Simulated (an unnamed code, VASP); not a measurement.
# Ti2NCl2 (Ti2NCl2 MXene bilayer, AB): VASP beside the unnamed code, part 2 of 2

One calculation is typed for both programs; each brings its own data sets. How far apart do they land? Of the first pair: The structure shown is the start of the unnamed-code relaxation below; VASP solves that cell, so the two are compared at the walk's first step.

VASP 6.6.1 and the unnamed code.

So far: Starting point; the unnamed code: relaxation, PBE with D3(BJ).

### 3. VASP: single point, PBE with D3(BJ), start cell, pair 1

Level of this step: PBE with D3(BJ), zero-moment start; plane waves and PAW (Cl, Ti_sv, N) (VASP).

The same cell, functional, mesh and smearing now go to VASP, with its own data sets.

Lines of VASP's logs that name or quote its potential files are left out.

File INCAR:

```
SYSTEM = Ti2NCl2
PREC = Accurate
ENCUT = 520
EDIFF = 1E-06
NELM = 200
ISMEAR = -1
SIGMA = 0.05
LREAL = .FALSE.
ALGO = Normal
GGA = PE
IVDW = 12
NBANDS = 58
ISPIN = 2
MAGMOM = -0 -0 0 0 -0 -0 0 0 0 -0
LASPH = .TRUE.
LMAXMIX = 4
LORBIT = 11
LWAVE = .FALSE.
LCHARG = .FALSE.
ISIF = 2
LDIPOL = .TRUE.
IDIPOL = 3
DIPOL = 0.5 0.5 0.5
LVHAR = .TRUE.
GGA_COMPAT = .FALSE.
NELMDL = -8
KPAR = 2
```

File POSCAR:

```
Ti2NCl2
1.0
    3.0287400000      0.0000000000      0.0000000000
   -1.5143700000      2.6229660000      0.0000000000
    0.0000000000      0.0000000000     60.6013320000
Cl Ti N
4 4 2
Direct
    0.3333333333      0.6666666667      0.3778794829
    0.6666666667      0.3333333333      0.4744230044
    0.6666666667      0.3333333333      0.5255769956
    0.0000000000      0.0000000000      0.6221205171
    0.6666666667      0.3333333333      0.4064312151
    0.3333333333      0.6666666667      0.4458712723
    0.0000000000      0.0000000000      0.5541287277
    0.6666666667      0.3333333333      0.5935687849
    0.0000000000      0.0000000000      0.4261512437
    0.3333333333      0.6666666667      0.5738487563
```

File KPOINTS:

```
Automatic mesh
0
Gamma
12 12 1
0 0 0
```

Potentials, in the order of the species: Cl, Ti_sv and N (PBE family, release 64).

Command:

```bash
> mpirun -np 2 vasp_std
```

Numbers of over 12 decimals in the logs are rounded to 6 here.

Output:

```text
[banner, memory and clock lines left out]
running    2 mpi-ranks, on    1 nodes
 distrk:  each k-point on    1 cores,    2 groups
 distr:  one band on    1 cores,    1 groups

 POSCAR found type information on POSCAR ClTiN
 POSCAR found :  3 types and      10 ions
 LDA part: xc-table for (Slater+PW92), standard interpolation
|                                                                             |
|           W    W    AA    RRRRR   N    N  II  N    N   GGGG   !!!           |
|           W    W   A  A   R    R  NN   N  II  NN   N  G    G  !!!           |
|           W    W  A    A  R    R  N N  N  II  N N  N  G       !!!           |
|           W WW W  AAAAAA  RRRRR   N  N N  II  N  N N  G  GGG   !            |
|           WW  WW  A    A  R   R   N   NN  II  N   NN  G    G                |
|           W    W  A    A  R    R  N    N  II  N    N   GGGG   !!!           |
|                                                                             |
|     One of the lattice vectors is very long (>50 A), but AMIN is rather     |
|     large. This can spoil convergence since charge sloshing might occur     |
|     along the long lattice vector. If problems with convergence are         |
|     observed, try to decrease AMIN to a smaller value (e.g. 0.01).          |
|     Note: This warning only applies if the self-consistency cycle is        |
|     used.                                                                   |
|                                                                             |

 POSCAR, INCAR and KPOINTS ok, starting setup
 FFT: planning ... GRIDC
 FFT: planning ... GRID_SOFT
 FFT: planning ... GRID
 WAVECAR not read
 entering main loop
       N       E                     dE             d eps       ncg     rms          rms(c)
DAV:   1     0.103837604238E+04    0.10384E+04   -0.41519E+04  5144   0.132E+03
DAV:   2     0.846330887856E+02   -0.95374E+03   -0.92040E+03  5278   0.392E+02
DAV:   3    -0.681612622410E+02   -0.15279E+03   -0.14995E+03  6436   0.151E+02
DAV:   4    -0.829766741162E+02   -0.14815E+02   -0.14738E+02  6898   0.429E+01
DAV:   5    -0.844979955781E+02   -0.15213E+01   -0.15200E+01  6686   0.114E+01
DAV:   6    -0.845525309797E+02   -0.54535E-01   -0.54519E-01  6928   0.260E+00
DAV:   7    -0.845548166796E+02   -0.22857E-02   -0.22855E-02  6632   0.410E-01
DAV:   8    -0.845548591100E+02   -0.42430E-04   -0.42428E-04  6944   0.725E-02    0.320E+01
DAV:   9    -0.711139733004E+02    0.13441E+02   -0.78560E+01  6468   0.491E+01    0.115E+01
DAV:  10    -0.706747753153E+02    0.43920E+00   -0.11119E+01  6272   0.191E+01    0.825E+00
DAV:  11    -0.722282356481E+02   -0.15535E+01   -0.15123E+01  6414   0.212E+01    0.976E+00
DAV:  12    -0.709577052383E+02    0.12705E+01   -0.18108E+01  6548   0.152E+01    0.586E+00
DAV:  13    -0.704933369675E+02    0.46437E+00   -0.42138E+00  6484   0.702E+00    0.129E+00
DAV:  14    -0.705003257055E+02   -0.69887E-02   -0.38022E-01  6350   0.340E+00    0.114E+00
[...]
DAV:  26    -0.704905757139E+02   -0.37473E-04   -0.75566E-07  3360   0.387E-03    0.107E-03
DAV:  27    -0.704905924653E+02   -0.16751E-04   -0.42335E-07  3284   0.204E-03    0.942E-04
DAV:  28    -0.704905983767E+02   -0.59114E-05   -0.72952E-08  2704   0.141E-03    0.631E-04
DAV:  29    -0.704906045825E+02   -0.62059E-05   -0.89403E-08  2862   0.105E-03    0.289E-04
DAV:  30    -0.704906071399E+02   -0.25574E-05   -0.55394E-08  2802   0.822E-04    0.332E-04
DAV:  31    -0.704906082097E+02   -0.10698E-05   -0.12640E-08  2400   0.605E-04    0.216E-04
DAV:  32    -0.704906096813E+02   -0.14716E-05   -0.24699E-08  2608   0.460E-04    0.142E-04
DAV:  33    -0.704906099772E+02   -0.29591E-06   -0.79177E-10  2336   0.347E-04
   1 F= -.74126143E+02 E0= -.74112626E+02  d E =-.270340E-01  mag=     0.0000
```

Parts of OUTCAR (step 3):

```text
ion  position               nearest neighbor table
   1  0.333  0.667  0.378-   5 2.46   5 2.46   5 2.46
   2  0.667  0.333  0.474-   6 2.46   6 2.46   6 2.46
   3  0.667  0.333  0.526-   7 2.46   7 2.46   7 2.46
   4  0.000  0.000  0.622-   8 2.46   8 2.46   8 2.46
   5  0.667  0.333  0.406-   9 2.12   9 2.12   9 2.12   1 2.46   1 2.46   1 2.46
   6  0.333  0.667  0.446-   9 2.12   9 2.12   9 2.12   2 2.46   2 2.46   2 2.46
   7  0.000  0.000  0.554-  10 2.12  10 2.12  10 2.12   3 2.46   3 2.46   3 2.46
   8  0.667  0.333  0.594-  10 2.12  10 2.12  10 2.12   4 2.46   4 2.46   4 2.46
   9  0.000  0.000  0.426-   5 2.12   6 2.12   5 2.12   6 2.12   5 2.12   6 2.12
  10  0.333  0.667  0.574-   8 2.12   7 2.12   7 2.12   8 2.12   8 2.12   7 2.12

  LATTYP: Found a hexagonal cell.
 ALAT       =     3.0287400000
 C/A-ratio  =    20.0087600784

 Subroutine GETGRP returns: Found 12 space group operations
 (whereof  6 operations were pure point group operations)

The static configuration has the point symmetry C_3v.
 The point group associated with its full space group is D_3d.

 Found     19 irreducible k-points:

   k-points           NKPTS =     19   k-points in BZ     NKDIM =     19   number of bands    NBANDS=     58

   dimension x,y,z NGX =    24 NGY =   24 NGZ =  480
   dimension x,y,z NGXF=    48 NGYF=   48 NGZF=  960

   ENCUT  =  520.0 eV  38.22 Ry    6.18 a.u.   5.63  5.63112.68*2*pi/ulx,y,z

   NELECT =      86.0000    total number of electrons

 k-points in reciprocal lattice and weights: Automatic mesh
   0.00000000  0.00000000  0.00000000       0.007
   0.08333333  0.00000000  0.00000000       0.042
   0.16666667  0.00000000  0.00000000       0.042
   0.25000000 -0.00000000  0.00000000       0.042
   0.33333333 -0.00000000  0.00000000       0.042
   0.41666667  0.00000000  0.00000000       0.042
   0.50000000 -0.00000000  0.00000000       0.021
   0.08333333  0.08333333  0.00000000       0.042
   0.16666667  0.08333333  0.00000000       0.083
[...]
0.33333333  0.25000000  0.00000000       0.083
   0.33333333  0.33333333  0.00000000       0.014

 dipolmoment           0.000000      0.000000     -0.000000 electrons x Angstroem

 average (electrostatic) potential at core
       1 -97.6491       2 -97.6642       3 -97.6642       4 -97.6491       5 -81.9884
       6 -81.9846       7 -81.9846       8 -81.9884       9 -70.2522      10 -70.2522

 E-fermi :  -0.1404

 spin component 1
 k-point     1 :       0.0000    0.0000    0.0000
  band No.  band energies     occupation
    ...
     42      -1.0140      1.00000
     43      -0.5008      0.99926
     44      -0.5008      0.99926
     45      -0.4979      0.99922
     46      -0.4979      0.99922
     47       0.8068      0.00000
     48       0.8068      0.00000
     49       0.8073      0.00000
     50       0.8073      0.00000
     51       0.8627      0.00000
    ...

 k-point     2 :       0.0833    0.0000    0.0000
  band No.  band energies     occupation
    ...
     42      -0.9587      1.00000
     43      -0.6240      0.99994
     44      -0.5933      0.99988
     45      -0.3689      0.98973
     46      -0.3639      0.98867
     47       0.6260      0.00000
     48       0.6986      0.00000
     49       0.7609      0.00000
     50       0.7652      0.00000
     51       0.8616      0.00000
    ...

 k-point     3 :       0.1667    0.0000    0.0000
  band No.  band energies     occupation
    ...
     40      -3.3213      1.00000
     41      -1.3319      1.00000
     42      -1.2940      1.00000
     43      -0.5493      0.99972
     44      -0.4344      0.99721
     45      -0.0386      0.11540
     46      -0.0319      0.10248
     47       0.4912      0.00000
     48       0.6040      0.00000
     49       0.7075      0.00000
    ...

 k-point     4 :       0.2500   -0.0000    0.0000
  band No.  band energies     occupation
    ...
     39      -3.6920      1.00000
     40      -3.6404      1.00000
     41      -1.8656      1.00000
     42      -1.8284      1.00000
     43      -0.1446      0.52091
     44      -0.0274      0.09446
     45       0.4175      0.00001
     46       0.4244      0.00001
     47       0.4332      0.00001
     48       0.5129      0.00000
    ...

 k-point     5 :       0.3333   -0.0000    0.0000
  band No.  band energies     occupation
    ...
     38      -4.1843      1.00000
     39      -3.8993      1.00000
     40      -3.8460      1.00000
     41      -2.3247      1.00000
     42      -2.2891      1.00000
     43       0.3008      0.00015
     44       0.3408      0.00007
     45       0.4674      0.00001
     46       0.5848      0.00000
     47       0.9129      0.00000
    ...

 k-point     6 :       0.4167    0.0000    0.0000
  band No.  band energies     occupation
    ...
     38      -4.3454      1.00000
     39      -3.9961      1.00000
     40      -3.9417      1.00000
     41      -2.6282      1.00000
     42      -2.5955      1.00000
     43       0.2653      0.00030
     44       0.2716      0.00026
     45       1.0641      0.00000
     46       1.1881      0.00000
     47       1.3217      0.00000
    ...

 Edisp (eV)   -3.63553

  Total       8.28641     8.28641    -8.04729     0.00000     0.00000    -0.00000
  in kB      27.57656    27.57656   -26.78080     0.00000     0.00000    -0.00000
  external pressure =        9.46 kB  Pullay stress =        0.00 kB

  energy-cutoff  :      520.00
  volume of cell :      481.43
      direct lattice vectors                 reciprocal lattice vectors
     3.028740000  0.000000000  0.000000000     0.330170302  0.190623897  0.000000000
    -1.514370000  2.622966000  0.000000000     0.000000000  0.381247794  0.000000000
     0.000000000  0.000000000 60.601332000     0.000000000  0.000000000  0.016501287

 POSITION                                       TOTAL-FORCE (eV/Angst)
 -----------------------------------------------------------------------------------
     -0.00000      1.74864     22.90000        -0.000000     -0.000000      0.042030
      1.51437      0.87432     28.75067        -0.000000      0.000000     -0.302439
      1.51437      0.87432     31.85067         0.000000      0.000000      0.302439
      0.00000      0.00000     37.70133         0.000000      0.000000     -0.042030
      1.51437      0.87432     24.63027         0.000000     -0.000000      1.688397
     -0.00000      1.74864     27.02039        -0.000000     -0.000000     -1.672381
      0.00000      0.00000     33.58094        -0.000000      0.000000      1.672381
      1.51437      0.87432     35.97106        -0.000000      0.000000     -1.688397
      0.00000      0.00000     25.82533        -0.000000      0.000000      0.009796
     -0.00000      1.74864     34.77600        -0.000000     -0.000000     -0.009796
 -----------------------------------------------------------------------------------
    total drift:                               -0.000000      0.000000      0.000000

  FREE ENERGIE OF THE ION-ELECTRON SYSTEM (eV)
  ---------------------------------------------------
  free  energy   TOTEN  =       -74.1261433658 eV

  energy  without entropy=      -74.0991093949  energy(sigma->0) =      -74.11262638

 vacuum level on the upper side and lower side of the slab         3.745         3.745

 total charge
# of ion       s       p       d       tot
------------------------------------------
    1        1.610   3.563   0.000   5.173
    2        1.612   3.565   0.000   5.177
    3        1.612   3.565   0.000   5.177
    4        1.610   3.563   0.000   5.173
    5        2.165   6.171   2.014  10.350
    6        2.165   6.171   2.015  10.350
    7        2.165   6.171   2.015  10.350
    8        2.165   6.171   2.014  10.350
    9        1.246   2.474   0.000   3.720
   10        1.246   2.474   0.000   3.720
--------------------------------------------------
tot         17.594  43.888   8.058  69.540

 magnetization (x)
# of ion       s       p       d       tot
------------------------------------------
    1       -0.000  -0.000   0.000  -0.000
    2       -0.000  -0.000   0.000  -0.000
    3       -0.000  -0.000   0.000  -0.000
    4       -0.000  -0.000   0.000  -0.000
    5        0.000   0.000   0.000   0.000
    6       -0.000   0.000   0.000   0.000
    7       -0.000   0.000   0.000   0.000
    8        0.000   0.000   0.000   0.000
    9       -0.000  -0.000   0.000  -0.000
   10       -0.000  -0.000   0.000  -0.000
--------------------------------------------------
tot         -0.000  -0.000   0.000   0.000

[... 1 further part left out ...]
```

This run allows spin, but its moments start at zero, where symmetry between the spins tends to hold them, although Ti can carry a moment.

### 4. Differences

Known differences besides the potentials themselves: the unnamed code cuts the interaction across the vacuum, VASP repeats the sheet with a dipole correction (LDIPOL); the cutoff is 420 eV in the unnamed code and 520 eV in VASP. Total energies have different zeros and are not compared.

Forces (eV/Å; atoms numbered as in POSCAR):

```
atom       unnamed x, y, z          VASP x, y, z
 Cl1   0.000, 0.000, 0.050   0.000, 0.000, 0.042
 Cl2  0.000, 0.000, -0.310  0.000, 0.000, -0.302
 Cl3   0.000, 0.000, 0.310   0.000, 0.000, 0.302
 Cl4  0.000, 0.000, -0.050  0.000, 0.000, -0.042
 Ti5   0.000, 0.000, 1.711   0.000, 0.000, 1.688
 Ti6  0.000, 0.000, -1.695  0.000, 0.000, -1.672
 Ti7   0.000, 0.000, 1.695   0.000, 0.000, 1.672
 Ti8  0.000, 0.000, -1.711  0.000, 0.000, -1.688
  N9   0.000, 0.000, 0.010   0.000, 0.000, 0.010
 N10  0.000, 0.000, -0.010  0.000, 0.000, -0.010
```

The forces differ by 8.7 meV/Å r.m.s., which is 1.4 % of the r.m.s. force of 0.619 eV/Å (both taken over all components). Moments aren't recorded for both runs of this pair, so they may hold unlike magnetic states. Where the cell holds vacuum, a pressure given here is an average over it and none of the material.

### 5. The unnamed code: relaxation, PBE with D3(BJ)

This run makes the geometry at which the two programs are then compared.

The structure compared here is the end of the unnamed-code relaxation.

This is the run of step 2 again, met here at its other cell.

### 6. VASP: single point, PBE with D3(BJ), relaxed cell, pair 2

The same cell, functional, mesh and smearing now go to VASP, with its own data sets.

INCAR is that of step 3.

File POSCAR:

```
Ti2NCl2
1.0
    3.1988240726      0.0000000000      0.0000000000
   -1.5994120363      2.7702629091      0.0000000000
    0.0000000000      0.0000000000     60.6013324684
Cl Ti N
4 4 2
Direct
    0.3333333333      0.6666666667      0.3828359567
    0.6666666667      0.3333333333      0.4717238870
    0.6666666667      0.3333333333      0.5282761126
    0.0000000000      0.0000000000      0.6171640437
    0.6666666667      0.3333333333      0.4105509166
    0.3333333333      0.6666666667      0.4440955537
    0.0000000000      0.0000000000      0.5559044462
    0.6666666667      0.3333333333      0.5894490834
    0.0000000000      0.0000000000      0.4273168389
    0.3333333333      0.6666666667      0.5726831612
```

KPOINTS is that of step 3.

Command:

```bash
> mpirun -np 2 vasp_std
```

Output:

```text
[banner, memory and clock lines left out]
running    2 mpi-ranks, on    1 nodes
[...]
LDA part: xc-table for (Slater+PW92), standard interpolation
 [... a notice as in an earlier step ...]

 POSCAR, INCAR and KPOINTS ok, starting setup
[...]
entering main loop
       N       E                     dE             d eps       ncg     rms          rms(c)
DAV:   1     0.101110452725E+04    0.10111E+04   -0.41054E+04  5184   0.129E+03
DAV:   2     0.799195090818E+02   -0.93119E+03   -0.90088E+03  5342   0.380E+02
DAV:   3    -0.701434526824E+02   -0.15006E+03   -0.14759E+03  6254   0.148E+02
DAV:   4    -0.844294952237E+02   -0.14286E+02   -0.14223E+02  6884   0.425E+01
[...]
DAV:  31    -0.718429634220E+02   -0.15928E-05   -0.16872E-08  2686   0.438E-04    0.141E-04
DAV:  32    -0.718429647895E+02   -0.13676E-05   -0.13500E-08  2672   0.315E-04    0.884E-05
DAV:  33    -0.718429655683E+02   -0.77877E-06   -0.63479E-09  2656   0.250E-04
   1 F= -.75231090E+02 E0= -.75214142E+02  d E =-.338971E-01  mag=     0.0000
```

From OUTCAR (step 6):

```text
 Edisp (eV)   -3.38812

  Total       0.09270     0.09270     0.08874    -0.00000     0.00000     0.00000
  in kB       0.27656     0.27656     0.26474    -0.00000     0.00000     0.00000
  external pressure =        0.27 kB  Pullay stress =        0.00 kB

 POSITION                                       TOTAL-FORCE (eV/Angst)
 -----------------------------------------------------------------------------------
     -0.00000      1.84684     23.20037        -0.000000     -0.000000     -0.003866
      1.59941      0.92342     28.58710        -0.000000     -0.000000      0.006962
      1.59941      0.92342     32.01424         0.000000      0.000000     -0.006962
      0.00000      0.00000     37.40096         0.000000     -0.000000      0.003866
      1.59941      0.92342     24.87993         0.000000     -0.000000     -0.034459
     -0.00000      1.84684     26.91278        -0.000000      0.000000      0.032310
      0.00000      0.00000     33.68855         0.000000     -0.000000     -0.032310
      1.59941      0.92342     35.72140        -0.000000      0.000000      0.034459
      0.00000      0.00000     25.89597        -0.000000     -0.000000     -0.000549
     -0.00000      1.84684     34.70536         0.000000      0.000000      0.000549
 -----------------------------------------------------------------------------------
    total drift:                               -0.000000      0.000000      0.000071

  FREE ENERGIE OF THE ION-ELECTRON SYSTEM (eV)
  ---------------------------------------------------
  free  energy   TOTEN  =       -75.2310904635 eV

  energy  without entropy=      -75.1971933823  energy(sigma->0) =      -75.21414192

 magnetization (x)
# of ion       s       p       d       tot
------------------------------------------
    1        0.000  -0.000   0.000   0.000
    2       -0.000  -0.000   0.000  -0.000
    3       -0.000  -0.000   0.000  -0.000
    4        0.000  -0.000   0.000   0.000
    5        0.000   0.000  -0.000   0.000
    6       -0.000   0.000   0.000   0.000
    7       -0.000   0.000   0.000   0.000
    8        0.000   0.000  -0.000   0.000
    9       -0.000  -0.000   0.000  -0.000
   10       -0.000  -0.000   0.000  -0.000
--------------------------------------------------
tot          0.000   0.000   0.000   0.000

[... 1 part as in an earlier step ...]

[... 2 further parts left out ...]
[key lines of the parts left out:]
E-fermi :  -0.8607
```

### 7. Side by side

The largest component of a force difference here is 32 meV/Å. Where the cell holds vacuum, a pressure given here is an average over it and none of the material.

### 8. Results

- r.m.s. force difference (single point, PBE with D3(BJ), start cell, pair 1): 1.4 % of the r.m.s. force
- r.m.s. force difference (single point, PBE with D3(BJ), relaxed cell, pair 2): 12 meV/Å

The r.m.s. force difference is 12 meV/Å (single point, PBE with D3(BJ), relaxed cell, pair 2), at about the 12 meV/Å picked in this series as the mark of a large difference. How closely two codes agree says nothing of how well the functional describes the real material.

[Lines on the potential files, build, host, timing and source positions are cut from VASP's logs without a mark.]

[Logs are printed without paths, hosts, clocks, repeated set-up lines and the standing remarks that a program may print on its own settings, such as how far it seeks lower states.]

[Hosts, paths, dates, database ids (printed as entryN), source tags and the programs' standing remarks are cut or masked in the printed files.]

[VASP runs that did not converge can be left out without a line of their own.]
